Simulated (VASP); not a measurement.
## How plane-wave cutoff and k-mesh change a VASP run on ZrPbO3

Aim: find how far the plane-wave cutoff and k-mesh must be pushed for ZrPbO3, and what that costs. The series runs use r2SCAN. The plane-wave cutoff tried: ENCUT = 240; ENCUT = 300; ENCUT = 360; ENCUT = 400; ENCUT = 460; ENCUT = 520; ENCUT = 640; ENCUT = 800. The k-mesh tried: 2 2 2; 3 3 3; 4 4 4; 5 5 5; 7 6 6; 8 8 8; 10 10 10. The start is a computed cell from the Materials Project.

Calculated with VASP 6.6.1; r2SCAN; plane waves and PAW (Zr_sv, Pb_d, O).

## (1) Starting point

It takes space group Amm2 (No. 38, orthorhombic). Conventional cell: a = 4.176 Å, b = 5.961 Å, c = 6.134 Å, α = 90.00°, β = 90.00°, γ = 90.00°. Nearest to Zr lie 6 O at 2.04 to 2.27 Å. Pb has 5 O at 2.36 to 2.67 Å nearest. Nearest to O lie 2 Zr at 2.04 to 2.27 Å and 2 Pb at 2.67 Å. Nearest to O lie 2 Zr at 2.11 Å and 1 Pb at 2.36 Å. Farther neighbours and most contacts between anions are not listed.

Structure file:

```xyz
5
Lattice="4.1764 0.0000 0.0000 0.0000 2.9807 3.0670 0.0000 -2.9807 3.0670" Properties=species:S:1:pos:R:3 pbc="T T T"
Zr    2.0882    0.0000    3.1092
Pb    0.0000    0.0000    5.7967
O     2.0882   -1.5831    1.8254
O     2.0882    1.5831    1.8254
O     0.0000    0.0000    3.4344
```

## (2) Plane-wave cutoff: ENCUT = 240

The basis grows with ENCUT, and energy and stress both move with it. r2SCAN adds the kinetic-energy density, costs more than a GGA and is run with LASPH.

The input, INCAR:

```
SYSTEM = ZrPbO3
PREC = Accurate
ENCUT = 240
EDIFF = 1E-06
NELM = 100
ISMEAR = -1
SIGMA = 0.05
LREAL = .FALSE.
ALGO = Normal
METAGGA = R2SCAN
LASPH = .TRUE.
NBANDS = 28
LORBIT = 11
LWAVE = .FALSE.
LCHARG = .FALSE.
KPAR = 4
ISIF = 2
```

The input, POSCAR:

```
ZrPbO3
1.0
    4.1763560000      0.0000000000      0.0000000000
    0.0000000000      2.9806970000      3.0669830000
    0.0000000000     -2.9806970000      3.0669830000
Zr Pb O
1 1 3
Direct
    0.5000000000      0.5068830000      0.5068830000
    0.0000000000      0.9450220000      0.9450220000
    0.5000000000      0.0320340000      0.5631540000
    0.5000000000      0.5631540000      0.0320340000
    0.0000000000      0.5599060000      0.5599060000
```

The input, KPOINTS:

```
Automatic mesh
0
Gamma
6 5 5
0 0 0
```

The projector-augmented-wave data sets are Zr_sv, Pb_d and O (PBE family, release 64).

The run is started by

```console
> mpirun -np 4 vasp_std
```

The log of the run:

```text
[banner, memory and clock lines left out]
running    4 mpi-ranks, on    1 nodes
 distrk:  each k-point on    1 cores,    4 groups
 distr:  one band on    1 cores,    1 groups

 POSCAR found type information on POSCAR ZrPbO
 POSCAR found :  3 types and       5 ions
|                                                                             |
|               ----> ADVICE to this user running VASP <----                  |
|                                                                             |
|     You enforced a specific xc type in the INCAR file but a different       |
|     [... a line on the potential file left out ...]
|     I HOPE YOU KNOW WHAT YOU ARE DOING!                                     |
|                                                                             |

 LDA part: xc-table for (None), standard interpolation
 POSCAR, INCAR and KPOINTS ok, starting setup
 FFT: planning ... GRIDC
 FFT: planning ... GRID_SOFT
 FFT: planning ... GRID
 WAVECAR not read
 entering main loop
       N       E                     dE             d eps       ncg     rms          rms(c)
DAV:   1     0.246658711221E+03    0.24666E+03   -0.15409E+04  2036   0.101E+03
DAV:   2    -0.102430299697E+03   -0.34909E+03   -0.33742E+03  2352   0.355E+02
DAV:   3    -0.131895500018E+03   -0.29465E+02   -0.29163E+02  3004   0.104E+02
DAV:   4    -0.133630285145E+03   -0.17348E+01   -0.17295E+01  3244   0.193E+01
DAV:   5    -0.133669119128E+03   -0.38834E-01   -0.38830E-01  2700   0.226E+00    0.281E+01
DAV:   6    -0.111559527784E+03    0.22110E+02   -0.14583E+01  2736   0.370E+01    0.107E+01
DAV:   7    -0.111932773116E+03   -0.37325E+00   -0.18678E+00  2696   0.809E+00    0.465E+00
DAV:   8    -0.111957849907E+03   -0.25077E-01   -0.71500E-01  2492   0.659E+00    0.143E+00
DAV:   9    -0.111911005502E+03    0.46844E-01   -0.14003E-01  2600   0.255E+00    0.402E-01
DAV:  10    -0.111910756555E+03    0.24895E-03   -0.42713E-02  2808   0.136E+00    0.252E-01
DAV:  11    -0.111910289590E+03    0.46696E-03   -0.41195E-03  2628   0.460E-01    0.101E-01
DAV:  12    -0.111910171547E+03    0.11804E-03   -0.57832E-04  3040   0.216E-01    0.276E-02
DAV:  13    -0.111910181845E+03   -0.10297E-04   -0.70342E-05  2900   0.758E-02    0.113E-02
DAV:  14    -0.111910182615E+03   -0.77006E-06   -0.52935E-06  2252   0.192E-02
   1 F= -.11191018E+03 E0= -.11191018E+03  d E =-.603847E-10
```

Wall time 23 s (4 MPI ranks of AMD EPYC 9R14 (Zen 4), shared host); peak memory 0.5 GiB.

The logs omit lines about the potential files and the build; timing stands in the text.

Parts of OUTCAR (step 2):

```text
ion  position               nearest neighbor table
   1  0.500  0.507  0.507-   3 2.04   4 2.04   5 2.11   5 2.11   3 2.27   4 2.27   2 3.40   2 3.40
                             2 3.66   2 3.66   2 3.66   2 3.66
   2  0.000  0.945  0.945-   5 2.36   4 2.67   3 2.67   3 2.67   4 2.67   1 3.40   1 3.40   1 3.66
                             1 3.66   1 3.66   1 3.66
   3  0.500  0.032  0.563-   1 2.04   1 2.27   2 2.67   2 2.67
   4  0.500  0.563  0.032-   1 2.04   1 2.27   2 2.67   2 2.67
   5  0.000  0.560  0.560-   1 2.11   1 2.11   2 2.36

  LATTYP: Found a base centered orthorhombic cell.
 ALAT       =     5.9613940000
 B/A-ratio  =     1.0289482628
 C/A-ratio  =     0.7005670150

 Subroutine GETGRP returns: Found  4 space group operations
 (whereof  4 operations were pure point group operations)

The static configuration has the point symmetry C_2v.

 Found     36 irreducible k-points:

   k-points           NKPTS =     36   k-points in BZ     NKDIM =     36   number of bands    NBANDS=     28

   dimension x,y,z NGX =    24 NGY =   24 NGZ =   24
   dimension x,y,z NGXF=    48 NGYF=   48 NGZF=   48

   ENCUT  =  240.0 eV  17.64 Ry    4.20 a.u.   5.28  5.40  5.40*2*pi/ulx,y,z

   NELECT =      44.0000    total number of electrons

 k-points in reciprocal lattice and weights: Automatic mesh
   0.00000000  0.00000000  0.00000000       0.007
   0.16666667  0.00000000  0.00000000       0.013
   0.33333333  0.00000000  0.00000000       0.013
   0.50000000  0.00000000  0.00000000       0.007
   0.00000000  0.20000000  0.00000000       0.027
   0.16666667  0.20000000  0.00000000       0.053
   0.33333333  0.20000000  0.00000000       0.053
   0.50000000  0.20000000  0.00000000       0.027
   0.00000000  0.40000000  0.00000000       0.027
[...]
0.33333333 -0.40000000  0.40000000       0.027
   0.50000000 -0.40000000  0.40000000       0.013

 average (electrostatic) potential at core
       1 -83.0531       2 -97.2169       3 -74.0259       4 -74.0259       5 -74.4080

 E-fermi :   5.5957

 k-point     1 :       0.0000    0.0000    0.0000
  band No.  band energies     occupation
    ...
     18       3.1091      2.00000
     19       3.3279      2.00000
     20       3.3981      2.00000
     21       3.4387      2.00000
     22       3.7238      2.00000
     23       8.5862      0.00000
     24       9.1041      0.00000
     25       9.2716      0.00000
     26      10.3417      0.00000
     27      11.3890      0.00000
    ...

 k-point     2 :       0.1667    0.0000    0.0000
  band No.  band energies     occupation
    ...
     18       3.1087      2.00000
     19       3.1907      2.00000
     20       3.2305      2.00000
     21       3.5333      2.00000
     22       3.6746      2.00000
     23       8.9718      0.00000
     24       9.0143      0.00000
     25       9.3260      0.00000
     26      10.5820      0.00000
     27      10.7165      0.00000
    ...

 k-point     3 :       0.3333    0.0000    0.0000
  band No.  band energies     occupation
    ...
     18       2.9146      2.00000
     19       2.9374      2.00000
     20       3.1646      2.00000
     21       3.6852      2.00000
     22       4.1225      2.00000
     23       8.9455      0.00000
     24       9.3916      0.00000
     25       9.5925      0.00000
     26       9.7569      0.00000
     27      11.1293      0.00000
    ...

  Total      -37.1303260    -37.5055814    -37.7460257      0.0000000      0.0000000      0.0000000
  in kB     -779.0810451   -786.9547811   -791.9998645      0.0000000      0.0000000      0.0000000
  external PRESSURE =    -786.0118969 kB  Pullay stress =       0.0000000 kB

  energy-cutoff  :      240.00
  volume of cell :       76.36
      direct lattice vectors                 reciprocal lattice vectors
     4.176356000  0.000000000  0.000000000     0.239443189  0.000000000  0.000000000
     0.000000000  2.980697000  3.066983000     0.000000000  0.167746000  0.163026662
     0.000000000 -2.980697000  3.066983000     0.000000000 -0.167746000  0.163026662

 POSITION                                       TOTAL-FORCE (eV/Angst)
 -----------------------------------------------------------------------------------
      2.08818      0.00000      3.10920         0.000000      0.000000      0.034945
      0.00000      0.00000      5.79673         0.000000      0.000000     -0.104874
      2.08818     -1.58311      1.82543         0.000000      0.074879      0.014700
      2.08818      1.58311      1.82543         0.000000     -0.074879      0.014700
      0.00000      0.00000      3.43444         0.000000      0.000000      0.040529
 -----------------------------------------------------------------------------------
    total drift:                                0.000000      0.000002     -0.000062

  FREE ENERGIE OF THE ION-ELECTRON SYSTEM (eV)
  ---------------------------------------------------
  free  energy   TOTEN  =      -111.9101826149 eV

  energy  without entropy=     -111.9101826149  energy(sigma->0) =     -111.91018261

 total charge
# of ion       s       p       d       tot
------------------------------------------
    1        2.175   6.061   1.323   9.559
    2        1.487   0.384   9.844  11.714
    3        1.780   3.586   0.000   5.367
    4        1.780   3.586   0.000   5.367
    5        1.781   3.613   0.000   5.395
--------------------------------------------------
tot          9.003  17.232  11.167  37.401

[... 3 further parts left out ...]
```

The gap is read on the k-mesh alone, so it is an upper bound where the band edges lie off the mesh. Spin-orbit coupling is off here; with elements this heavy it splits and shifts levels by tenths of an eV or more. The PAW data sets were made with PBE, which is usual practice but a small mismatch for other functionals.

A gap read on the k-mesh alone can miss the band edges.

Numbers from this step:

```yaml
scf_cycles: 14
electrons: 44
bands: 28
irreducible_k_points: 36
symmetry_operations: 4
free_energy_toten: -111.9102 eV
fermi_energy: 5.596 eV
pressure: -78.60 GPa
metallic: no
valence_top_at_k: 0.5, 0, 0
conduction_bottom_at_k: 0, 0.4, 0
least_direct_gap_at_k: 0.5, 0, 0
gap_on_the_k_mesh: 3.357 eV
least_direct_gap_on_the_k_mesh: 3.614 eV
```

The series starts at -22.3820 eV an atom and -78.60 GPa, after 14 cycles in 23 s.

## (3) Plane-wave cutoff: ENCUT = 300

INCAR, as its differences from that of step 2:

```diff
@@ -2,3 +2,3 @@
 PREC = Accurate
-ENCUT = 240
+ENCUT = 300
 EDIFF = 1E-06
```

POSCAR is that of step 2.

KPOINTS is that of step 2.

The run is started by

```console
> mpirun -np 4 vasp_std
```

The log of the run:

```text
[banner, memory and clock lines left out]
running    4 mpi-ranks, on    1 nodes
[...]
[... a notice as in an earlier step ...]

 LDA part: xc-table for (None), standard interpolation
 POSCAR, INCAR and KPOINTS ok, starting setup
[...]
entering main loop
       N       E                     dE             d eps       ncg     rms          rms(c)
DAV:   1     0.313673981225E+03    0.31367E+03   -0.16955E+04  2020   0.120E+03
DAV:   2    -0.899581749402E+02   -0.40363E+03   -0.38686E+03  2252   0.396E+02
DAV:   3    -0.131688287274E+03   -0.41730E+02   -0.41256E+02  3096   0.131E+02
DAV:   4    -0.133976373593E+03   -0.22881E+01   -0.22819E+01  3188   0.242E+01
[...]
DAV:  13    -0.111124313666E+03   -0.17367E-04   -0.11737E-04  2832   0.150E-01    0.876E-03
DAV:  14    -0.111124313588E+03    0.78436E-07   -0.19280E-05  2664   0.374E-02    0.402E-03
DAV:  15    -0.111124313238E+03    0.34971E-06   -0.17200E-06  1588   0.956E-03
   1 F= -.11112431E+03 E0= -.11112431E+03  d E =-.317735E-10
```

Elapsed: 25 s, on 4 MPI ranks; peak memory 0.54 GiB; 95 s of CPU time.

From OUTCAR (step 3):

```text
  Total      -16.2310207    -16.4682562    -16.4057989      0.0000000      0.0000000      0.0000000
  in kB     -340.5647592   -345.5425158   -344.2320147      0.0000000      0.0000000      0.0000000
  external PRESSURE =    -343.4464299 kB  Pullay stress =       0.0000000 kB

 POSITION                                       TOTAL-FORCE (eV/Angst)
 -----------------------------------------------------------------------------------
      2.08818      0.00000      3.10920         0.000000      0.000000     -0.019410
      0.00000      0.00000      5.79673         0.000000      0.000000     -0.155335
      2.08818     -1.58311      1.82543         0.000000      0.131703      0.116875
      2.08818      1.58311      1.82543         0.000000     -0.131703      0.116875
      0.00000      0.00000      3.43444         0.000000      0.000000     -0.059003
 -----------------------------------------------------------------------------------
    total drift:                                0.000000      0.000003     -0.004447

  FREE ENERGIE OF THE ION-ELECTRON SYSTEM (eV)
  ---------------------------------------------------
  free  energy   TOTEN  =      -111.1243132382 eV

  energy  without entropy=     -111.1243132382  energy(sigma->0) =     -111.12431324

[... 1 part as in an earlier step ...]

[... 2 further parts left out ...]
[key lines of the parts left out:]
E-fermi :   5.5932
```

Against the run before the energy moves by +157.17 meV an atom and the pressure by +44.26 GPa, after 15 cycles in 25 s.

## (4) Plane-wave cutoff: ENCUT = 360

INCAR, as its differences from that of step 3:

```diff
@@ -2,3 +2,3 @@
 PREC = Accurate
-ENCUT = 300
+ENCUT = 360
 EDIFF = 1E-06
```

POSCAR is that of step 3.

KPOINTS is that of step 3.

The run is started by

```console
> mpirun -np 4 vasp_std
```

The log of the run:

```text
[... set-up lines as in an earlier step ...]
 entering main loop
       N       E                     dE             d eps       ncg     rms          rms(c)
DAV:   1     0.364579776742E+03    0.36458E+03   -0.18457E+04  2016   0.137E+03
DAV:   2    -0.818195744132E+02   -0.44640E+03   -0.42602E+03  2264   0.427E+02
DAV:   3    -0.131409226539E+03   -0.49590E+02   -0.48886E+02  3072   0.148E+02
DAV:   4    -0.134061553088E+03   -0.26523E+01   -0.26457E+01  3160   0.279E+01
[...]
DAV:  13    -0.110712320345E+03   -0.20236E-04   -0.10375E-04  2820   0.150E-01    0.845E-03
DAV:  14    -0.110712320288E+03    0.56548E-07   -0.15141E-05  2632   0.293E-02    0.374E-03
DAV:  15    -0.110712320231E+03    0.57476E-07   -0.25217E-06  1820   0.114E-02
   1 F= -.11071232E+03 E0= -.11071232E+03  d E =-.312883E-10
```

The job ended after 37 s (4 MPI ranks; peak memory 0.65 GiB; 2.4 min of CPU time).

OUTCAR, selected parts (step 4):

```text
  Total       -6.9443082     -7.0458647     -7.1307805      0.0000000      0.0000000      0.0000000
  in kB     -145.7078203   -147.8387129   -149.6204447      0.0000000      0.0000000      0.0000000
  external PRESSURE =    -147.7223259 kB  Pullay stress =       0.0000000 kB

 POSITION                                       TOTAL-FORCE (eV/Angst)
 -----------------------------------------------------------------------------------
      2.08818      0.00000      3.10920         0.000000      0.000000     -0.034908
      0.00000      0.00000      5.79673         0.000000      0.000000     -0.161996
      2.08818     -1.58311      1.82543         0.000000      0.159586      0.112247
      2.08818      1.58311      1.82543         0.000000     -0.159586      0.112247
      0.00000      0.00000      3.43444         0.000000      0.000000     -0.027591
 -----------------------------------------------------------------------------------
    total drift:                                0.000000      0.000001     -0.001787

  FREE ENERGIE OF THE ION-ELECTRON SYSTEM (eV)
  ---------------------------------------------------
  free  energy   TOTEN  =      -110.7123202305 eV

  energy  without entropy=     -110.7123202305  energy(sigma->0) =     -110.71232023

[... 1 part as in an earlier step ...]

[... 2 further parts left out ...]
[key lines of the parts left out:]
E-fermi :   5.6221
```

Against the run before the energy moves by +82.40 meV an atom and the pressure by +19.57 GPa, after 15 cycles in 37 s.

## (5) Plane-wave cutoff: ENCUT = 400

INCAR, as its differences from that of step 4:

```diff
@@ -2,3 +2,3 @@
 PREC = Accurate
-ENCUT = 360
+ENCUT = 400
 EDIFF = 1E-06
```

POSCAR is that of step 4.

KPOINTS is that of step 4.

The run is started by

```console
> mpirun -np 4 vasp_std
```

The log of the run:

```text
[... set-up lines as in an earlier step ...]
 entering main loop
       N       E                     dE             d eps       ncg     rms          rms(c)
DAV:   1     0.387912774337E+03    0.38791E+03   -0.19490E+04  2016   0.147E+03
DAV:   2    -0.789724450202E+02   -0.46689E+03   -0.44526E+03  2268   0.446E+02
DAV:   3    -0.130955957081E+03   -0.51984E+02   -0.51208E+02  2944   0.157E+02
DAV:   4    -0.134108649836E+03   -0.31527E+01   -0.31451E+01  3340   0.303E+01
[...]
DAV:  13    -0.110627137965E+03   -0.20572E-04   -0.10241E-04  2776   0.148E-01    0.911E-03
DAV:  14    -0.110627137867E+03    0.98658E-07   -0.14807E-05  2780   0.285E-02    0.376E-03
DAV:  15    -0.110627137912E+03   -0.45564E-07   -0.24580E-06  1868   0.114E-02
   1 F= -.11062714E+03 E0= -.11062714E+03  d E =-.354198E-10
```

The job ended after 37 s (4 MPI ranks; peak memory 0.69 GiB).

OUTCAR, selected parts (step 5):

```text
  Total       -4.1959526     -4.2569960     -4.4020292      0.0000000      0.0000000      0.0000000
  in kB      -88.0408948    -89.3217283    -92.3648647      0.0000000      0.0000000      0.0000000
  external PRESSURE =     -89.9091626 kB  Pullay stress =       0.0000000 kB

 POSITION                                       TOTAL-FORCE (eV/Angst)
 -----------------------------------------------------------------------------------
      2.08818      0.00000      3.10920         0.000000      0.000000     -0.014881
      0.00000      0.00000      5.79673         0.000000      0.000000     -0.157449
      2.08818     -1.58311      1.82543         0.000000      0.127196      0.092052
      2.08818      1.58311      1.82543         0.000000     -0.127196      0.092052
      0.00000      0.00000      3.43444         0.000000      0.000000     -0.011774
 -----------------------------------------------------------------------------------
    total drift:                                0.000000      0.000001     -0.001985

  FREE ENERGIE OF THE ION-ELECTRON SYSTEM (eV)
  ---------------------------------------------------
  free  energy   TOTEN  =      -110.6271379122 eV

  energy  without entropy=     -110.6271379122  energy(sigma->0) =     -110.62713791

[... 1 part as in an earlier step ...]

[... 2 further parts left out ...]
[key lines of the parts left out:]
E-fermi :   5.6245
```

Against the run before the energy moves by +17.04 meV an atom and the pressure by +5.78 GPa, after 15 cycles in 37 s.

(Continued in part 2 of 3.)

[Lines on the potential files, build, host, timing and source positions are cut from VASP's logs without a mark.]

[Logs are printed without paths, hosts, clocks, repeated set-up lines and the standing remarks that a program may print on its own settings, such as how far it seeks lower states.]

[Hosts, paths, dates, database ids (printed as entryN), source tags and the programs' standing remarks are cut or masked in the printed files.]

[A measured line is paired with the nearest computed mode of its activity, which favours agreement.]

[In band tables of VASP the shares of atoms and orbitals are scaled to a sum of 1 inside the atoms' spheres.]
